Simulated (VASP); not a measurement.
Consider the following.

```
CELL_PARAMETERS angstrom
      2.84010     1.63973     2.32944
     -2.84010     1.63973     2.32944
      0.00000    -3.27946     2.32944
ATOMIC_POSITIONS crystal
  K  0.98621 0.98621 0.98621
  Nb 0.49830 0.49830 0.49830
  O  0.96743 0.47077 0.47077
  O  0.47077 0.96743 0.47077
  O  0.47077 0.47077 0.96743
```

The numbers are results of r2SCAN meta-GGA, VASP's PBE PAW potentials (set 64) (plane waves; VASP), not measurements. Settings: 520 eV cut-off, 6×6×6 Γ-centred mesh, tetrahedra with Blöchl corrections, potentials K_sv Nb_sv O.

### Question
Tabulate the total density of states (states/eV per cell) against energy (eV; zero at the valence-band maximum or, without a gap, the Fermi level).

### Answer

(E (eV), DOS (states/eV)): (-9.91, 0.00); (-9.19, 0.00); (-8.59, 0.00); (-7.87, 0.00); (-7.27, 0.00); (-6.55, 0.00); (-5.83, 0.00); (-5.23, 0.27); (-4.51, 2.56); (-3.91, 3.10); (-3.19, 4.19); (-2.59, 4.51); (-1.87, 2.81); (-1.15, 7.20); (-0.55, 2.66); (0.17, 0.00); (0.77, 0.00); (1.49, 0.00); (2.09, 0.00); (2.81, 0.19); (3.53, 1.47); (4.13, 1.91); (4.85, 3.79); (5.45, 1.81); (6.17, 0.09)
Within 2 eV below the valence-band maximum the largest weight inside VASP's projection spheres is O p.

The structure comes from a computed database's KNbO3 entry (R3m); how it stands against other phases isn't given here. It was relaxed first.
